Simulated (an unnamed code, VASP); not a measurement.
## GaAs (honeycomb GaAs, 1 layer): VASP beside the unnamed code

Wanted: the spread between two codes on one cell, functional and k mesh. Of the first pair: The structure shown is the start of the unnamed-code relaxation below; VASP solves that cell, so the two are compared at the walk's first step.

Calculated with the unnamed code; plane waves, with VASP 6.6.1 beside it; PBE.

## (1) Set-up

The cell holds 2 atoms: 1 As and 1 Ga. Cell: a = 4.050 Å, b = 4.050 Å, c = 15.580 Å, α = 90.0°, β = 90.0°, γ = 120.0°. Vacuum lies along c.

## (2) the unnamed code: relaxation, PBE

The unnamed code runs on its default PAW (the set named soft_2) files.

The two programs are compared at the cell with which this relaxation starts, whose forces are those of its first step.

Contents of input.yaml:

```yaml
crystal:
  lattice:
    - [4.05, 0.0, 0.0]
    - [-2.025, 3.5074028853, 0.0]
    - [0.0, 0.0, 15.58]
  atoms:
    - { symbol: As, position: [0.6666666667, 0.3333333333, 0.4813863928] }
    - { symbol: Ga, position: [0.3333333333, 0.6666666667, 0.5186136072] }
kpoints:
  mp_grid: { grid: [12, 12, 1] }
hamiltonian:
  xc: pbe
scf:
  occupations: { method: fermi_dirac, width: 0.05 }
  convergence: { dr2_threshold: 1.0e-08 }
efield:
  axis: 3
  dipole_correction: true
  ramp_position: 0.97
  ramp_width: 0.04
relax:
  f_tol: 0.01
  cell: { fix: [c, alpha, beta] }
output:
  write_potential: true
  write_density: true
  volumetric_format: npy
```

Launch:

```console
$ dft run input.yaml --threads 2 --pin off --max-ram 4096MiB --backend cpu --events-out ev --progress --plain --runs-dir out
```

Numbers of over 12 decimals in the logs are rounded to 6 here.

The program printed:

```text
Warning: relax.cell: scf.convergence.dr2_threshold = 1e-8 eV is looser than the 2e-10 eV advised for a relaxation that steers and ends on the stress (1e-10 eV for each atom of the cell: 2). What an SCF threshold leaves in a stress goes as its square root, and in the free energy as the threshold itself, and one threshold admits the most on a small cell: [figures from the program's tests cut] Set scf.convergence.dr2_threshold to 2e-10 eV or tighter. The threshold is an SCF's pass mark: one that does not reach it within its budget of iterations ends unconverged, or closes short of it on a stop that the run arms, and scf.convergence.dr2_threshold's page says what that costs each kind of run
Engine: dft, x86_64-unknown-linux-gnu
Pseudopotentials: kind: paw
Pseudopotential: As, paw, valence charge 15, recommended cutoff 420 eV (normal), As.paw
Pseudopotential: Ga, paw, valence charge 13, recommended cutoff 420 eV (normal), Ga.paw
Functional definition: PBE
  parameter kappa = 0.804
  parameter beta = 0.066725
  exchange = pbe_x(kappa = kappa, mu = beta*pi^2/3)
  correlation = pbe_c(beta = beta)
Crystal: 2 atoms, lattice volume = 221.314 Å³
Basis set: ecut = 420 eV, 4373 PW (Γ), exchange–correlation on 60×60×216 points (8 copies of the dense FFT grid, shifted against one another)
Bands: 18, of which v1, the nominal top of the filled ones, is band 14 counted from 1 (13 counted from 0)
Symmetry: 6 space group operations
Space group: P3m1 (ITA 156), of the structure as read, at distance tolerance 6.0e-5 Å
k-points: 19 of 144 (time reversal used)
Non-local potential: As, projectors of the file, l = 0: 2, l = 1: 2, l = 2: 3, l = 3: 1
Non-local potential: Ga, projectors of the file, l = 0: 2, l = 1: 2, l = 2: 3, l = 3: 1
PAW form: soft (Blöchl's): semilocal exchange-correlation on the pseudo side does not see the compensation charge
PAW one-centre angular grid: As, 590 points (default); XC on 64 Gauss nodes
PAW one-centre angular grid: Ga, 590 points (default); XC on 64 Gauss nodes
Initial density: superposition of atomic densities (neutral atoms: chi_scale 0, normalization atom), corrected by the library's trained network
Initial wavefunctions: pseudopotential atomic-orbital guess
Functional: x = pbe(κ = 0.804, μ = 0.219515), c = pbe(β = 0.066725)
SCF iter   1: F=—  HF=-8639.051812 eV  |F-HF|=—  |Δ(HF+E_count)|=         —  Δρ=1.67e-3  dr2=8.52e-3  ethr=1.77e-3  p=0.041 e·Å  D=3.36e-2 V/Å  ΔV_dip=-0.52 eV  dr2_dipole=6.58e-5  V_vac-E_F(+/−)=4.23/4.76 eV  ⟨swp⟩=6.4  Hψ=1739  notcnv=0
efield: sawtooth ramp at fractional position 0.9700 (set: `efield.ramp_position`, or a place that a band, a saddle search or an elastic batch's reference lends), width 0.0400; the density the first Hamiltonian is built on has a dipole p = 0.041 e·Å; the dipole correction subtracts the counter field D = 3.36e-2 V/Å, which shifts the + side's vacuum level by -0.52 eV against the − side's; the planar-averaged density in the ramp window peaks in size at 1.0e-4 e/Å³
preconditioner: auto → Resta (q_TF=auto, 1.933 Å⁻¹)  ε∞=1.5  [insulator: Δε(μ)=1.070 eV  Ē_g=14.320 eV  σ=0.050 eV  W_gap=1.00  n_scr=26 (ndim 8)  ℏωp=10.6 eV  f_vac=0.716  D(μ)=0.00/eV (n_scr^D=0)  ε∞_Penn≈1.5  vacuum switching on, ρ_ref=1.5e-2 e/Å³]
SCF iter   2: F=—  HF=-8639.051616 eV  |F-HF|=—  |Δ(HF+E_count)|=   1.95e-4  Δρ=7.61e-4  dr2=1.63e-3  ethr=3.04e-5  p=0.050 e·Å  D=4.06e-2 V/Å  ΔV_dip=-0.63 eV  dr2_dipole=1.15e-4  V_vac-E_F(+/−)=4.24/4.88 eV  ⟨swp⟩=2.5  Hψ=651  notcnv=0
SCF iter   3: F=—  HF=-8639.052963 eV  |F-HF|=—  |Δ(HF+E_count)|=   1.35e-3  Δρ=3.82e-4  dr2=1.43e-3  ethr=5.82e-6  p=0.063 e·Å  D=5.18e-2 V/Å  ΔV_dip=-0.81 eV  dr2_dipole=2.49e-4  V_vac-E_F(+/−)=4.20/5.00 eV  ⟨swp⟩=2.9  Hψ=612  notcnv=0
SCF iter   4: F=—  HF=-8639.052686 eV  |F-HF|=—  |Δ(HF+E_count)|=   2.76e-4  Δρ=1.29e-4  dr2=3.15e-5  ethr=5.10e-6  p=0.059 e·Å  D=4.84e-2 V/Å  ΔV_dip=-0.75 eV  dr2_dipole=7.32e-7  V_vac-E_F(+/−)=4.23/4.99 eV  ⟨swp⟩=2.9  Hψ=562  notcnv=0
SCF iter   5: F=—  HF=-8639.052756 eV  |F-HF|=—  |Δ(HF+E_count)|=   6.95e-5  Δρ=6.24e-5  dr2=9.33e-6  ethr=1.12e-7  p=0.060 e·Å  D=4.90e-2 V/Å  ΔV_dip=-0.76 eV  dr2_dipole=9.84e-7  V_vac-E_F(+/−)=4.23/4.99 eV  ⟨swp⟩=2.2  Hψ=596  notcnv=0
SCF iter   6: F=—  HF=-8639.052769 eV  |F-HF|=—  |Δ(HF+E_count)|=   1.38e-5  Δρ=1.22e-5  dr2=4.67e-7  ethr=3.33e-8  p=0.060 e·Å  D=4.88e-2 V/Å  ΔV_dip=-0.76 eV  dr2_dipole=1.75e-9  V_vac-E_F(+/−)=4.23/4.99 eV  ⟨swp⟩=2.2  Hψ=600  notcnv=0
SCF iter   7: F=—  HF=-8639.052770 eV  |F-HF|=—  |Δ(HF+E_count)|=   4.86e-7  Δρ=3.86e-6  dr2=2.79e-8  ethr=1.67e-9  p=0.060 e·Å  D=4.87e-2 V/Å  ΔV_dip=-0.76 eV  dr2_dipole=5.13e-10  V_vac-E_F(+/−)=4.23/4.99 eV  ⟨swp⟩=2.0  Hψ=553  notcnv=0
SCF iter   8: F=-8639.052770 eV  HF=-8639.052770 eV  |F-HF|=2.64e-8  |Δ(HF+E_count)|=   2.79e-7  Δρ=9.55e-7  dr2=2.94e-9  ethr=3.57e-11  p=0.060 e·Å  D=4.87e-2 V/Å  ΔV_dip=-0.76 eV  dr2_dipole=5.59e-11  V_vac-E_F(+/−)=4.23/4.99 eV  ⟨swp⟩=8.8  Hψ=2008  notcnv=0
SCF 1 converged in 8 iterations: F = -8639.052770 eV  dr2 = 2.94e-9
  greatest PAW one-centre occupation: 0.999 electrons in one spin orbital (limit 2), on the As atom at site 0 (counted from 0), in its partial waves of l = 2
relax step   1: F+E_penalty+E_count = -8639.05277027 eV  Δ(F+E_penalty+E_count) = +0.000e0 eV  max|allowed force component| = 1.238e-2 eV/Å  Δτ_max = 0.0000 Å  P = -0.047 GPa  Ω = 221.314 Å³  fix = [c, alpha, beta]  reactions: c -0.005 GPa  (8 SCF iters, accepted)
[...]
relax step   2: F+E_penalty+E_count = -8639.05290502 eV  Δ(F+E_penalty+E_count) = -1.347e-4 eV  max|allowed force component| = 7.035e-3 eV/Å  Δτ_max = 0.0001 Å  P = -0.019 GPa  Ω = 220.922 Å³  energy of the carried Pulay correction = +1.657e-5 eV  fix = [c, alpha, beta]  reactions: c -0.003 GPa  (5 SCF iters, accepted)
[...]
relax step   3: F+E_penalty+E_count = -8639.05289064 eV  Δ(F+E_penalty+E_count) = +1.438e-5 eV  max|allowed force component| = 7.040e-3 eV/Å  Δτ_max = 0.0000 Å  P = -0.019 GPa  Ω = 220.922 Å³  fix = [c, alpha, beta]  reactions: c -0.003 GPa  stress off target by 2.72e-2 GPa on what of the cell is left free  SCF on the basis re-selected at this cell (its energy is not comparable with the rows above)  (3 SCF iters)
basis re-selected at this cell: Δ(F+E_penalty+E_count) = +1.438e-5 eV, ΔP = -0.000 GPa vs the last step (what re-selecting the basis moved, of the pressure what is left beyond the Pulay correction that the steps carried, after the strain that the cell walked since its last selection, with what the two solves' SCF thresholds leave and, on support functions, any second-order correction that the steps lacked; it is no m [...]
SCF converged after 3 iterations
Free energy (F): -8639.052891 eV
Harris-Foulkes:  -8639.052891 eV  (|F-HF|=2.38e-10)
Internal energy: -8639.052890 eV  (E = F + TS)
E sigma→0 (E₀):  -8639.052890 eV
Entropy (-TS):   -0.000000 eV (-0.000 meV/atom)
Fermi energy:    -1.988508 eV
Dipole field:    D = 0.048772 V/Å  (p = 0.059545 e·Å, saw-weighted, corrected)
Work function:   Φ+ = 4.2258 eV   Φ− = 4.9856 eV
Levels:          The Fermi level and band energies are counted from a zero that moves with the ramp; work functions are not
--- Per-component energies (eV) ---
  E_band       = -595.122536
  E_kinetic    = 216.768570
  E_local      = -13701.438355  (includes V_loc(G=0)·N_el)
  E_nonlocal   = -246.961657
  E_hartree    = 6724.455698
  E_xc         = -147.086215
  E_vxc        = -135.386534  (∫ρ·V_xc dr)
  E_paw        = -3822.626762  (= ΣΔE_a)
  E_vpaw       = -176.834064  (= ΣTr[D̂ρ^β])
  E_aug_tail   = -0.000119  (compensation charges beyond the density's cutoff)
  E_efield     = 0.001452  (sawtooth field / dipole correction)
  E_vefield    = -0.181581  (∫n·V_field dr)
  E_ewald      = 2337.834499
  E_smearing   = -0.000000  (= −TS)
  E_closure    = -0.000000  (closes the sum)
  Σ components = -8639.052891   (vs F -8639.052891, Δ=0.00e0)
--- Forces (eV/Å), atoms counted from 1 ---
  atom   1  As    -0.00000000     0.00000000     0.00703809
  atom   2  Ga     0.00000000    -0.00000000    -0.00704108
  max |Σ_I F_I| component: 2.98e-6 eV/Å
--- Stress (GPa, compression-positive) ---
       -0.027181       0.000000       0.000000
        0.000000      -0.027181       0.000000
        0.000000       0.000000      -0.002777
  P = ⅓ Tr σ = -0.0190 GPa (-0.190 kbar)
--- Band table (eV; the first three rows and the last of 19) ---
  k-point 0: bands = [... 10 lower, -13.6566, -5.0416, -2.6990, -2.6990, -1.4646, 0.8387, 2.4435, 2.4435]
  k-point 1: bands = [... 10 lower, -13.5924, -5.0829, -3.4322, -2.8319, -0.7442, 0.9168, 2.3094, 2.6495]
  k-point 2: bands = [... 10 lower, -13.4041, -5.5088, -4.0528, -3.1500, -0.0801, 1.0395, 2.3821, 2.8724]
  k-point 18: bands = [... 10 lower, -12.0007, -8.4799, -5.6922, -2.5680, -0.7477, 2.8826, 3.8919, 4.5739]
--- Relaxed structure (2 steps of the walk, 2 accepted, 1 SCFs on fresh bases) ---
  F+E_penalty+E_count = -8639.05289064 eV   max|allowed force component| = 7.040e-3 eV/Å   (the final SCF, on the basis selected at the relaxed cell)
  cell:  # Å, volume = 220.9225 Å³
    - [4.046419, 0, 0]
    - [-2.023210, 3.504302, 0]
    - [0, 0, 15.58]
  atoms:
    - { symbol: As, position: [0.666667, 0.333333, 0.481393] }
    - { symbol: Ga, position: [0.333333, 0.666667, 0.518607] }
```

Run time: 6.3 s. Hardware: 2 threads of Intel Xeon 6975P-C (Granite Rapids), shared host; peak memory 0.49 GiB.

Reading the cycles: dr2 is the Hartree energy of the density residual (eV), the measure of convergence; HF is the Harris–Foulkes estimate of the energy, which meets the free energy F at convergence.

## (3) VASP: single point, PBE, start cell, pair 1

The same cell, functional, mesh and smearing now go to VASP, with its own data sets.

Lines of VASP's logs that name or quote its potential files are left out.

Contents of INCAR:

```
SYSTEM = GaAs
PREC = Accurate
ENCUT = 400
EDIFF = 1E-06
NELM = 120
ISMEAR = -1
SIGMA = 0.05
LREAL = .FALSE.
ALGO = Normal
GGA = PE
NBANDS = 15
LORBIT = 11
LWAVE = .FALSE.
LCHARG = .FALSE.
ISIF = 2
LDIPOL = .TRUE.
IDIPOL = 3
DIPOL = 0.5 0.5 0.5
LVHAR = .TRUE.
LASPH = .TRUE.
GGA_COMPAT = .FALSE.
EFERMI = MIDGAP
NELMDL = -8
```

Contents of POSCAR:

```
GaAs
1.0
    4.0500000000      0.0000000000      0.0000000000
   -2.0250000000      3.5074030000      0.0000000000
    0.0000000000      0.0000000000     15.5800000000
As Ga
1 1
Direct
    0.6666666191      0.3333332383      0.4813863928
    0.3333332858      0.6666665716      0.5186136072
```

Contents of KPOINTS:

```
Automatic mesh
0
Gamma
12 12 1
0 0 0
```

PAW data sets: As and Ga_d (PBE family, release 64).

Launch:

```console
$ mpirun -np 1 vasp_std
```

The program printed:

```text
[banner, memory and clock lines left out]
running    1 mpi-ranks, on    1 nodes
 distrk:  each k-point on    1 cores,    1 groups
 distr:  one band on    1 cores,    1 groups

 POSCAR found type information on POSCAR AsGa
 POSCAR found :  2 types and       2 ions
 LDA part: xc-table for (Slater+PW92), standard interpolation
 POSCAR, INCAR and KPOINTS ok, starting setup
 FFT: planning ... GRIDC
 FFT: planning ... GRID_SOFT
 FFT: planning ... GRID
 WAVECAR not read
 entering main loop
       N       E                     dE             d eps       ncg     rms          rms(c)
DAV:   1     0.772008793764E+02    0.77201E+02   -0.68210E+03   626   0.805E+02
DAV:   2    -0.853604394180E+00   -0.78054E+02   -0.73897E+02   703   0.181E+02
DAV:   3    -0.752470241579E+01   -0.66711E+01   -0.66359E+01   683   0.584E+01
DAV:   4    -0.778029283264E+01   -0.25559E+00   -0.25520E+00   829   0.120E+01
DAV:   5    -0.778448736979E+01   -0.41945E-02   -0.41939E-02   740   0.119E+00
DAV:   6    -0.778455404775E+01   -0.66678E-04   -0.66677E-04   838   0.184E-01
DAV:   7    -0.778455496744E+01   -0.91969E-06   -0.91995E-06   767   0.204E-02
DAV:   8    -0.778455500039E+01   -0.32958E-07   -0.33270E-07   608   0.392E-03    0.300E+00
DAV:   9    -0.751114645174E+01    0.27341E+00   -0.57889E-01   878   0.940E+00    0.174E+00
DAV:  10    -0.747592591160E+01    0.35221E-01   -0.14889E-01   780   0.257E+00    0.612E-01
DAV:  11    -0.746907305228E+01    0.68529E-02   -0.21865E-02   780   0.167E+00    0.186E-01
DAV:  12    -0.746684020896E+01    0.22328E-02   -0.48195E-03   745   0.685E-01    0.104E-01
DAV:  13    -0.746652838895E+01    0.31182E-03   -0.54940E-04   738   0.225E-01    0.531E-02
DAV:  14    -0.746583562479E+01    0.69276E-03   -0.93273E-04   703   0.227E-01    0.320E-02
DAV:  15    -0.746584229552E+01   -0.66707E-05   -0.19667E-04   731   0.109E-01    0.156E-02
DAV:  16    -0.746597551379E+01   -0.13322E-03   -0.97658E-05   661   0.521E-02    0.103E-02
DAV:  17    -0.746605584533E+01   -0.80332E-04   -0.52769E-05   661   0.287E-02    0.508E-03
DAV:  18    -0.746619967207E+01   -0.14383E-03   -0.10922E-05   640   0.147E-02    0.693E-03
DAV:  19    -0.746637937961E+01   -0.17971E-03   -0.21736E-05   689   0.185E-02    0.198E-03
DAV:  20    -0.746642025514E+01   -0.40876E-04   -0.25259E-06   599   0.665E-03    0.151E-03
DAV:  21    -0.746644714210E+01   -0.26887E-04   -0.28922E-06   578   0.584E-03    0.596E-04
DAV:  22    -0.746644850667E+01   -0.13646E-05   -0.68565E-08   551   0.188E-03    0.419E-04
DAV:  23    -0.746645185974E+01   -0.33531E-05   -0.29175E-07   488   0.152E-03    0.139E-04
DAV:  24    -0.746645233727E+01   -0.47752E-06   -0.21225E-08   579   0.696E-04
   1 F= -.74664523E+01 E0= -.74664520E+01  d E =-.632372E-06
```

(Continued in part 2 of 2.)

[Lines on the potential files, build, host, timing and source positions are cut from VASP's logs without a mark.]

[Logs are printed without paths, hosts, clocks, repeated set-up lines and the standing remarks that a program may print on its own settings, such as how far it seeks lower states.]

[Hosts, paths, dates, database ids (printed as entryN), source tags and the programs' standing remarks are cut or masked in the printed files.]

[VASP runs that did not converge can be left out without a line of their own.]
